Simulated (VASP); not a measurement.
VASP runs on BeSe (space group F-43m) share one base input (PBE GGA, plane waves, VASP's PBE PAW potentials (set 64)) and change the settings named in each case.

**POSCAR**
```
BeSe
3.6425910
  0.0000000000   0.7071068369   0.7071068369
  0.7071068369   0.0000000000   0.7071068369
  0.7071068369   0.7071068369   0.0000000000
Be Se
1 1
Direct
  0.0000000000   0.0000000000   0.0000000000
  0.2500000000   0.2500000000   0.2500000000
```

INCAR:
```
ISIF=2   # forces and stress, cell fixed
SIGMA=0.02
LMAXMIX=4
EDIFF=1E-6
ENCUT=300   # plane-wave cut-off (eV)
LASPH=.True.
NELM=100
LREAL=.False.   # projection in real space or not
GGA=PE
ALGO=Normal   # blocked Davidson
LWAVE=.False.
PREC=Accurate
LCHARG=.False.
ISMEAR=0   # Gaussian
SYSTEM=BeSe
```

File KPOINTS:
```
K-points
0
Gamma
  8 8 8
0 0 0
```

POTCAR, in this order: Be Se (PBE.64 set). Program: vasp_std.

```tsv
change	E(σ→0) (eV/atom)	pressure (GPa)	−TS (eV)
base run	-4.4274	1.39	0.0000
EDIFF = 1E-09, ENCUT = 420, KPOINTS 11×11×11 Γ-centred mesh	-4.4282	1.35	0.0000
ENCUT = 210, GGA removed, KPOINTS 4×4×4 Γ-centred mesh, POTCAR Be Se (LDA.64 set)	-4.9549	-3.47	0.0000
KPOINTS 4×4×4 Γ-centred mesh	-4.3956	1.88	0.0000
ENCUT = 180, GGA removed, KPOINTS 1×1×1 Γ-centred mesh, POTCAR Be Se (LDA.64 set)	2.8988	66.11	0.0000
ENCUT = 240, ISMEAR = 1, SIGMA = 0.136, KPOINTS 6×6×6 Γ-centred mesh	-4.4238	1.16	0.0001
AEXX = 0.2, AGGAC = 0.81, AGGAX = 0.72, ALDAC = 0.19, GGA = B3, HFRCUT = -1, ISYM = 3, LHFCALC = .TRUE., PRECFOCK = Fast, KPOINTS 4×4×4 Γ-centred mesh	-4.7800	2.61	0.0000
AEXX = 0.25, HFSCREEN = 0.2, ISYM = 3, LHFCALC = .TRUE., PRECFOCK = Fast, KPOINTS 4×4×4 Γ-centred mesh	-5.0431	0.14	0.0000
```
 Energies of different potentials or functionals have different zeros.  At 300 eV the pressure can carry a Pulay error.

Left out are runs that ran out of time, are held back, or changed the cell or the kind of run, fixed moments of cells without a moment, rows past the twelfth, gaps on odd meshes, pressures of charged cells and columns that move by less than the noise.

The structure comes from a computed database's BeSe entry; how it stands against other phases isn't given here. The cell was not relaxed at this level, its lattice was scaled by up to 2.5 %.
